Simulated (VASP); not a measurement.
Output of a VASP run:

**OSZICAR**
```
...
DAV:   2    -0.663529126557E+02    0.73674E-03   -0.25029E-03  1042   0.583E-01    0.156E-01
DAV:   3    -0.663526249513E+02    0.28770E-03   -0.70525E-04  1088   0.314E-01    0.338E-02
DAV:   4    -0.663526473944E+02   -0.22443E-04   -0.16466E-04   932   0.106E-01    0.203E-02
DAV:   5    -0.663526478331E+02   -0.43869E-06   -0.44511E-05   934   0.502E-02    0.972E-03
DAV:   6    -0.663526560131E+02   -0.81800E-05   -0.13809E-05   912   0.292E-02    0.261E-03
DAV:   7    -0.663526564623E+02   -0.44919E-06   -0.23119E-06   814   0.123E-02
   6 F= -.66352656E+02 E0= -.66352656E+02  d E =-.304425E-02
       N       E                     dE             d eps       ncg     rms          rms(c)
DAV:   1    -0.663569285852E+02   -0.42726E-02   -0.27943E-01   906   0.344E+00    0.520E-01
DAV:   2    -0.663538915887E+02    0.30370E-02   -0.99900E-03  1050   0.116E+00    0.311E-01
DAV:   3    -0.663526743940E+02    0.12172E-02   -0.28356E-03  1096   0.631E-01    0.677E-02
DAV:   4    -0.663527690465E+02   -0.94652E-04   -0.65904E-04   946   0.215E-01    0.410E-02
DAV:   5    -0.663527690938E+02   -0.47310E-07   -0.17246E-04   932   0.992E-02    0.196E-02
DAV:   6    -0.663528060437E+02   -0.36950E-04   -0.56417E-05   918   0.595E-02    0.511E-03
DAV:   7    -0.663528082510E+02   -0.22073E-05   -0.98455E-06   952   0.254E-02    0.336E-03
DAV:   8    -0.663528114162E+02   -0.31652E-05   -0.33824E-06   672   0.150E-02    0.128E-03
DAV:   9    -0.663528102703E+02    0.11459E-05   -0.12928E-06   642   0.955E-03    0.517E-04
DAV:  10    -0.663528113703E+02   -0.11000E-05   -0.11236E-07   454   0.331E-03    0.272E-04
DAV:  11    -0.663528111075E+02    0.26273E-06   -0.22070E-08   448   0.152E-03
   7 F= -.66352811E+02 E0= -.66352811E+02  d E =-.319890E-02
       N       E                     dE             d eps       ncg     rms          rms(c)
DAV:   1    -0.663541460940E+02   -0.13347E-02   -0.69997E-02   892   0.173E+00    0.261E-01
DAV:   2    -0.663533127936E+02    0.83330E-03   -0.25266E-03  1044   0.587E-01    0.156E-01
DAV:   3    -0.663529782713E+02    0.33452E-03   -0.68987E-04  1104   0.311E-01    0.348E-02
DAV:   4    -0.663529917208E+02   -0.13450E-04   -0.16360E-04   942   0.107E-01    0.207E-02
DAV:   5    -0.663529998066E+02   -0.80858E-05   -0.43658E-05   930   0.506E-02    0.978E-03
DAV:   6    -0.663530050874E+02   -0.52808E-05   -0.14303E-05   918   0.301E-02    0.259E-03
DAV:   7    -0.663530092239E+02   -0.41365E-05   -0.28483E-06   790   0.139E-02    0.166E-03
DAV:   8    -0.663530073636E+02    0.18603E-05   -0.97291E-07   642   0.886E-03    0.785E-04
DAV:   9    -0.663530089584E+02   -0.15948E-05   -0.25742E-07   466   0.493E-03    0.348E-04
DAV:  10    -0.663530086708E+02    0.28761E-06   -0.24682E-08   444   0.150E-03
   8 F= -.66353009E+02 E0= -.66353009E+02  d E =-.339646E-02
       N       E                     dE             d eps       ncg     rms          rms(c)
DAV:   1    -0.663532363536E+02   -0.22740E-03   -0.11592E-02   898   0.814E-01    0.104E-01
DAV:   2    -0.663530944265E+02    0.14193E-03   -0.72342E-04  1076   0.373E-01    0.501E-02
DAV:   3    -0.663530899337E+02    0.44929E-05   -0.60365E-05  1012   0.801E-02    0.214E-02
DAV:   4    -0.663530859490E+02    0.39846E-05   -0.35832E-05   992   0.489E-02    0.626E-03
DAV:   5    -0.663530933182E+02   -0.73691E-05   -0.12726E-05   948   0.324E-02    0.481E-03
DAV:   6    -0.663530936994E+02   -0.38128E-06   -0.12644E-06   652   0.877E-03
   9 F= -.66353094E+02 E0= -.66353094E+02  d E =-.850287E-04
```

File OUTCAR:
```
------------------------ aborting loop because EDIFF is reached ----------------------------------------
  FORCE on cell =-STRESS in cart. coord.  units (eV):
  Direction    XX          YY          ZZ          XY          YZ          ZX
  --------------------------------------------------------------------------------------
  Total        0.0040643      0.0040642     -0.0094126      0.0000000      0.0000000      0.0000000
  in kB        0.0583005      0.0583005     -0.1350213      0.0000000      0.0000000      0.0000000
  external PRESSURE =      -0.0061401 kB  Pullay stress =       0.0000000 kB
  volume of cell :      111.69
      direct lattice vectors                 reciprocal lattice vectors
     4.212052727  0.000000000 -0.000000000     0.237413932  0.137071004  0.000000000
    -2.106026363  3.647744485  0.000000000    -0.000000000  0.274142009  0.000000000
    -0.000000000 -0.000000000  7.269433932     0.000000000  0.000000000  0.137562293
 POSITION                                       TOTAL-FORCE (eV/Angst)
 -----------------------------------------------------------------------------------
      4.21205      0.00000     -0.00000         0.000000      0.000000      0.000000
      2.10603      1.21591      2.69943        -0.000000     -0.000000      0.004395
     -0.00000      2.43183      4.57000         0.000000      0.000000     -0.004395
      2.10603      1.21591      5.29170         0.000000      0.000000     -0.003955
     -0.00000      2.43183      1.97773         0.000000     -0.000000      0.003955
 -----------------------------------------------------------------------------------
    total drift:                                0.000000      0.000000      0.000000
  FREE ENERGIE OF THE ION-ELECTRON SYSTEM (eV)
  ---------------------------------------------------
  free  energy   TOTEN  =       -66.3530936994 eV

  energy  without entropy=      -66.3530936994  energy(sigma->0) =      -66.35309370

 reached required accuracy - stopping structural energy minimisation
```
(Selected blocks of OUTCAR.)

### POSCAR
```
Sr(ZnAs)2
1
    4.1989762519     0.0000000000     0.0000000000
   -2.0994881259     3.6364199269     0.0000000000
    0.0000000000     0.0000000000     7.1417684293
Sr Zn As
1 2 2
Direct
  0.0000000000   1.0000000000   0.0000000000
  0.6666670000   0.3333330000   0.3711424221
  0.3333330000   0.6666670000   0.6288575779
  0.6666670000   0.3333330000   0.7305368651
  0.3333330000   0.6666670000   0.2694631349
```

### Question
Write an INCAR and KPOINTS that could have produced this output.

### Answer
Several could match; the one computed here: the input of the run itself, r2SCAN meta-GGA, plane waves, VASP's PBE PAW potentials (set 64).

KPOINTS:
```
Automatic mesh
0
Gamma
6 6 3
0 0 0
```

INCAR:
```
! general
SYSTEM   =  Sr(ZnAs)2
PREC     =  Accurate
ENCUT    =  400
LREAL    =  .FALSE.
LASPH    =  .TRUE.

! electronic loop
EDIFF    =  1E-6
NELM     =  100
ALGO     =  Normal
LMAXMIX  =  4
LMIXTAU  =  .TRUE.

! smearing
ISMEAR   =  0
SIGMA    =  0.05

! functional
METAGGA  =  R2SCAN

! ions
IBRION   =  2
NSW      =  60
ISIF     =  3
EDIFFG   =  -0.02

! output
LWAVE    =  .FALSE.
LCHARG   =  .FALSE.
```

POTCAR, in this order: Sr_sv Zn As (PBE.64 set). Program: vasp_std.

Energy and stress use the plane-wave basis of the starting cell.

The structure comes from a computed database's SrZn2As2 entry (P-3m1); how it stands against other phases isn't given here. This run relaxes it. Symmetry was kept, so distortions that lower it aren't found. The start is the result of an earlier pass.
